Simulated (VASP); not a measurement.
# SnAs (Fm-3m) in VASP: single point with r2SCAN

Aim: the single point of SnAs with r2SCAN.

Everything below comes from runs of VASP 6.6.1. Logs are shortened: lines on timing, memory, paths and dates and some standing lists are left out, and cuts for length are marked.

## 1. The cell of the first run

It takes space group Fm-3m (No. 225, cubic). Conventional cell: a = 5.485 Å, b = 5.485 Å, c = 5.485 Å, α = 90.00°, β = 90.00°, γ = 90.00°. Sn (site symmetry m-3m) has 6 As at 2.74 Å within 3.6 Å. As (site symmetry m-3m) has 6 Sn at 2.74 Å within 3.6 Å.

## 2. Single point, r2SCAN (20.63 Å³/atom)

The input, POSCAR:

```
SnAs
1.0
    0.0000000000      2.7424725970      2.7424725970
    2.7424725970      0.0000000000      2.7424725970
    2.7424725970      2.7424725970      0.0000000000
Sn As
1 1
Direct
    0.0000000000      0.0000000000      0.0000000000
    0.5000000000      0.5000000000      0.5000000000
```

The input, INCAR.step1:

```
SYSTEM = SnAs
ALGO     = Normal         ! electronic algorithm
EDIFF    = 1E-5           ! SCF threshold, eV
ENCUT    = 550            ! plane-wave cutoff, eV
GGA      = PE             ! functional
GGA_COMPAT= .False.      
ISMEAR   = -1             ! smearing method
LASPH    = .True.         ! aspherical terms in the spheres
LCHARG   = .False.        ! write CHGCAR
LREAL    = .False.        ! projectors in reciprocal space
LWAVE    = .True.         ! write WAVECAR
NBANDS   = 16             ! bands
NELM     = 120            ! most SCF steps
PREC     = Accurate       ! precision mode
SIGMA    = 0.05           ! smearing width, eV
```

The input, INCAR.step2:

```
SYSTEM = SnAs
ALGO     = Normal         ! electronic algorithm
EDIFF    = 1E-6           ! SCF threshold, eV
ENCUT    = 550            ! plane-wave cutoff, eV
GGA_COMPAT= .False.      
ISIF     = 2              ! what is computed and relaxed
ISMEAR   = -1             ! smearing method
ISTART   = 1            
LASPH    = .True.         ! aspherical terms in the spheres
LCHARG   = .True.         ! write CHGCAR
LELF     = .True.         ! ELF
LMIXTAU  = .True.       
LREAL    = .False.        ! projectors in reciprocal space
LVHAR    = .True.       
LWAVE    = .False.        ! write WAVECAR
METAGGA  = R2SCAN         ! meta-GGA
NBANDS   = 16             ! bands
NELM     = 120            ! most SCF steps
PREC     = Accurate       ! precision mode
SIGMA    = 0.05           ! smearing width, eV
```

The input, KPOINTS:

```
k-points
0
Gamma
  11 11 11
  0 0 0
```

Potentials or basis: VASP PAW PBE potentials, release 64 (Sn_d, As).

On the command line:

```console
> cat potpaw_PBE.64/Sn_d/POTCAR potpaw_PBE.64/As/POTCAR > POTCAR
> cp INCAR.step1 INCAR
> mpirun -np 1 vasp_std > vasp.out
> cp INCAR.step2 INCAR
> mpirun -np 1 vasp_std > vasp.out
```

OUTCAR:

```text
SYSTEM = SnAs
   EDIFF = 1E-6
   ENCUT = 550
   ISIF = 2
   ISMEAR = -1
   ISTART = 1
   LASPH = .True.
   LREAL = .False.
   METAGGA = R2SCAN
   NELM = 120
   PREC = Accurate

 ion  position               nearest neighbor table
   1  0.000  0.000  0.000-   2 2.74   2 2.74   2 2.74   2 2.74   2 2.74   2 2.74
   2  0.500  0.500  0.500-   1 2.74   1 2.74   1 2.74   1 2.74   1 2.74   1 2.74

  LATTYP: Found a face centered cubic cell.
 ALAT       =     5.4849451940

  Lattice vectors:

 A1 = (   0.0000000000,   2.7424725970,   2.7424725970)
 A2 = (   2.7424725970,   0.0000000000,   2.7424725970)
 A3 = (   2.7424725970,   2.7424725970,   0.0000000000)

Analysis of symmetry for initial positions (statically):
=====================================================================
 Subroutine PRICEL returns:
 Original cell was already a primitive cell.

 Routine SETGRP: Setting up the symmetry group for a
 face centered cubic supercell.

 Subroutine GETGRP returns: Found 48 space group operations
 (whereof 48 operations were pure point group operations)
 out of a pool of 48 trial point group operations.

The static configuration has the point symmetry O_h .

Analysis of symmetry for dynamics (positions and initial velocities):
=====================================================================
 Subroutine PRICEL returns:
 Original cell was already a primitive cell.

 Routine SETGRP: Setting up the symmetry group for a
 face centered cubic supercell.

 Subroutine GETGRP returns: Found 48 space group operations
 (whereof 48 operations were pure point group operations)
 out of a pool of 48 trial point group operations.

The dynamic configuration has the point symmetry O_h .

 Subroutine INISYM returns: Found 48 space group operations
 (whereof 48 operations are pure point group operations),
 and found     1 'primitive' translations

----------------------------------------------------------------------------------------

                                     Primitive cell

  volume of cell :      41.2531

  direct lattice vectors                    reciprocal lattice vectors
     0.000000000  2.742472597  2.742472597    -0.182317227  0.182317227  0.182317227
     2.742472597  0.000000000  2.742472597     0.182317227 -0.182317227  0.182317227
     2.742472597  2.742472597  0.000000000     0.182317227  0.182317227 -0.182317227

  length of vectors
     3.878441941  3.878441941  3.878441941     0.315782701  0.315782701  0.315782701

  position of ions in fractional coordinates (direct lattice)
     0.000000000  0.000000000  0.000000000
     0.500000000  0.500000000  0.500000000

  ion indices of the primitive-cell ions
   primitive index   ion index
                 1           1
                 2           2

----------------------------------------------------------------------------------------

 KPOINTS: k-points

Automatic generation of k-mesh.
 Grid dimensions read from file:
 generate k-points for:   11   11   11

 Generating k-lattice:

  Cartesian coordinates                     Fractional coordinates (reciprocal lattice)
    -0.016574293  0.016574293  0.016574293     0.090909091  0.000000000  0.000000000
     0.016574293 -0.016574293  0.016574293     0.000000000  0.090909091  0.000000000
     0.016574293  0.016574293 -0.016574293     0.000000000  0.000000000  0.090909091

  Length of vectors
     0.028707518  0.028707518  0.028707518

  Shift w.r.t. Gamma in fractional coordinates (k-lattice)
     0.000000000  0.000000000  0.000000000

 Subroutine IBZKPT returns following result:
 ===========================================

 Found     56 irreducible k-points:

 Following reciprocal coordinates:
            Coordinates               Weight
  0.000000  0.000000  0.000000      1.000000
  0.090909  0.000000  0.000000      8.000000
  0.181818  0.000000  0.000000      8.000000
  0.272727  0.000000  0.000000      8.000000
  0.363636  0.000000  0.000000      8.000000
  0.454545  0.000000  0.000000      8.000000
[... 16 lines left out ...]
 -0.272727  0.181818  0.000000     24.000000
 -0.181818  0.181818  0.000000     12.000000
 [... further k-points ...]
   k-points           NKPTS =     56   k-points in BZ     NKDIM =     56   number of bands    NBANDS=     16
   number of dos      NEDOS =    301   number of ions     NIONS =      2
   total plane-waves  NPLWV =  27000
   dimension x,y,z NGX =    30 NGY =   30 NGZ =   30
   dimension x,y,z NGXF=    60 NGYF=   60 NGZF=   60
   ions per type =               1   1
   NGX,Y,Z   is equivalent  to a cutoff of  12.86, 12.86, 12.86 a.u.
   NGXF,Y,Z  is equivalent  to a cutoff of  25.72, 25.72, 25.72 a.u.
 SYSTEM =  SnAs
   PREC   = accura    normal or accurate (medium, high low for compatibility)
   ISTART =      1    job   : 0-new  1-cont  2-samecut
   ICHARG =      0    charge: 1-file 2-atom 10-const
   ISPIN  =      1    spin polarized calculation?
   LNONCOLLINEAR =      F non collinear calculations
   LSORBIT =      F    spin-orbit coupling
   LASPH  =      T    aspherical Exc in radial PAW
   ENCUT  =  550.0 eV  40.42 Ry    6.36 a.u.   7.42  7.42  7.42*2*pi/ulx,y,z
   NELM   =    120;   NELMIN=  2; NELMDL=  0     # of ELM steps
   EDIFF  = 0.1E-05   stopping-criterion for ELM
   LREAL  =      F    real-space projection
   EDIFFG = 0.1E-04   stopping-criterion for IOM
   NSW    =      0    number of steps for IOM
   IBRION =     -1    ionic relax: 0-MD 1-quasi-New 2-CG
   NFREE  =      0    steps in history (QN), initial steepest desc. (CG)
   ISIF   =      2    stress and relaxation
   ISYM   =      2    0-nonsym 1-usesym 2-fastsym
   POTIM  = 0.5000    time-step for ionic-motion
   TEBEG  =    0.0;   TEEND  =   0.0 temperature during run
   PSTRESS=    0.0 pullay stress
   NELECT =      19.0000    total number of electrons
   NUPDOWN=      -1.0000    fix difference up-down
   EMIN   =  10.00;   EMAX   =-10.00  energy-range for DOS
   EFERMI =   0.00;   METHOD = LEGACY
   ISMEAR =    -1;   SIGMA  =   0.05  broadening in eV -4-tet -1-fermi 0-gaus
   EFERMI_NEDOS =   21; number of points for ismear=-14 and -15
   IALGO  =     38    algorithm
   IMIX   =      4    mixing-type and parameters
     AMIX     =   0.40;   BMIX     =  1.00
     AMIX_MAG =   1.60;   BMIX_MAG =  1.00
  volume/ion in A,a.u.               =      20.63       139.19
  Fermi-wavevector in a.u.,A,eV,Ry     =   1.264272  2.389127 21.747319  1.598383
  Thomas-Fermi vector in A             =   2.397585
   LORBIT       =      0    0 simple, 1 ext, 2 COOP (PROOUT), +10 PAW based schemes
   METAGGA = R2SCAN    functional components
   LHFCALC =     F    Hartree Fock is set to
   AEXX    =    0.0000 exact exchange contribution
   IVDW    =     0    specifies the selected vdW correction
   LEPSILON=     F    determine dielectric tensor
   LRPA    =     F    only Hartree local field effects (RPA)
 non-spin polarized calculation
  energy-cutoff  :      550.00
  volume of cell :       41.25
 maximum number of plane-waves:      1243
 NGX is ok and might be reduce to    30
   NGX = 15   NGY = 15   NGZ = 15

 number of electron      18.9999992 magnetization

 Free energy of the ion-electron system (eV)
  ---------------------------------------------------
  ext. energy  EPLUGINS =         0.00000000
  ---------------------------------------------------
  free energy    TOTEN  =       -39.31175285 eV

  energy without entropy =      -39.30775731  energy(sigma->0) =      -39.30975508

 E-fermi :   8.8496     XC(G=0): -11.6201

 val. band max:        8.8125545782   @ k =  -0.3636   0.1818   0.0000
 cond. band min:       8.8611103752   @ k =  -0.2727   0.3636   0.0909
 fundamental gap:      0.0485557970
 Fermi energy:         8.8495810171

 k-point     1 :       0.0000    0.0000    0.0000
  band No.  band energies     occupation
      1     -13.8199      2.00000
      2     -13.8199      2.00000
      3     -13.7912      2.00000
      4     -13.7912      2.00000
      5     -13.7912      2.00000
      6      -6.2938      2.00000
[... 8 lines left out ...]
     15      15.0619      0.00000
     16      15.0619      0.00000

 k-point     2 :       0.0909    0.0000    0.0000
  band No.  band energies     occupation
      1     -13.8216      2.00000
      2     -13.8216      2.00000
      3     -13.7908      2.00000
      4     -13.7888      2.00000
      5     -13.7888      2.00000
      6      -6.1751      2.00000
[... 8 lines left out ...]
     15      15.3009      0.00000
     16      15.3009      0.00000

 k-point     3 :       0.1818    0.0000    0.0000
  band No.  band energies     occupation
      1     -13.8271      2.00000
      2     -13.8271      2.00000
      3     -13.7900      2.00000
      4     -13.7814      2.00000
      5     -13.7814      2.00000
      6      -5.8226      2.00000
[... 8 lines left out ...]
     15      15.9805      0.00000
     16      15.9805      0.00000

 k-point     4 :       0.2727    0.0000    0.0000
  band No.  band energies     occupation
      1     -13.8352      2.00000
      2     -13.8352      2.00000
      3     -13.7890      2.00000
      4     -13.7708      2.00000
      5     -13.7708      2.00000
      6      -5.2521      2.00000
[... 8 lines left out ...]
     15      17.0573      0.00000
     16      17.0573      0.00000
[... 324 lines left out ...]
 k-point    22 :      -0.3636    0.1818    0.0000
  band No.  band energies     occupation
      1     -13.8572      2.00000
      2     -13.8402      2.00000
      3     -13.7799      2.00000
      4     -13.7619      2.00000
      5     -13.7560      2.00000
      6      -3.6505      2.00000
[... 8 lines left out ...]
     15      18.2255      0.00000
     16      19.2897      0.00000

 k-point    23 :      -0.2727    0.1818    0.0000
  band No.  band energies     occupation
      1     -13.8457      2.00000
      2     -13.8414      2.00000
      3     -13.7825      2.00000
      4     -13.7650      2.00000
      5     -13.7628      2.00000
      6      -4.3780      2.00000
[... 8 lines left out ...]
     15      17.2957      0.00000
     16      21.1054      0.00000

 k-point    24 :      -0.1818    0.1818    0.0000
  band No.  band energies     occupation
      1     -13.8390      2.00000
      2     -13.8346      2.00000
      3     -13.7870      2.00000
      4     -13.7737      2.00000
      5     -13.7663      2.00000
      6      -5.0562      2.00000
[... 8 lines left out ...]
     15      16.9661      0.00000
     16      19.7609      0.00000

 [... further k-points ...]

------------------------ aborting loop because EDIFF is reached ----------------------------------------

  FORCE on cell =-STRESS in cart. coord.  units (eV):
  Direction    XX          YY          ZZ          XY          YZ          ZX
  --------------------------------------------------------------------------------------
  -------------------------------------------------------------------------------------
  Total        3.7176247      3.7176247      3.7176247     -0.0000000      0.0000000     -0.0000000
  in kB      144.3840574    144.3840574    144.3840574     -0.0000000      0.0000000     -0.0000000
  external PRESSURE =     144.3840574 kB  Pullay stress =       0.0000000 kB

 VOLUME and BASIS-vectors are now :
 -----------------------------------------------------------------------------
  energy-cutoff  :      550.00
  volume of cell :       41.25
      direct lattice vectors                 reciprocal lattice vectors
     0.000000000  2.742472597  2.742472597    -0.182317227  0.182317227  0.182317227
     2.742472597  0.000000000  2.742472597     0.182317227 -0.182317227  0.182317227
     2.742472597  2.742472597  0.000000000     0.182317227  0.182317227 -0.182317227

 POSITION                                       TOTAL-FORCE (eV/Angst)
 -----------------------------------------------------------------------------------
      0.00000      0.00000      0.00000        -0.000000      0.000000      0.000000
      2.74247      2.74247      2.74247         0.000000     -0.000000     -0.000000
 -----------------------------------------------------------------------------------
    total drift:                               -0.000000      0.000000      0.000000

  FREE ENERGIE OF THE ION-ELECTRON SYSTEM (eV)
  ---------------------------------------------------
  free  energy   TOTEN  =       -39.3117528532 eV

  energy  without entropy=      -39.3077573103  energy(sigma->0) =      -39.30975508
```

Run time: 2.9 min. Hardware: 1 thread of Intel Xeon 8481C, shared host; peak memory 0.2 GiB.

What came out:

* Free energy: -39.3118 eV
* Pressure: 14.4 GPa
* Band gap on the k mesh: zero (an odd number of electrons rules out a gap without spin polarisation)

Caveat: the cell stands under pressure; the PAW data sets were made with another functional, which shifts forces and pressure a little; spin-orbit coupling is left out, which moves the levels of the heavy elements; an odd number of electrons without spin polarisation forces a metal; a magnetic or distorted state may lie lower.

The gap in the log of VASP goes by the Fermi energy; the results here count the filled bands.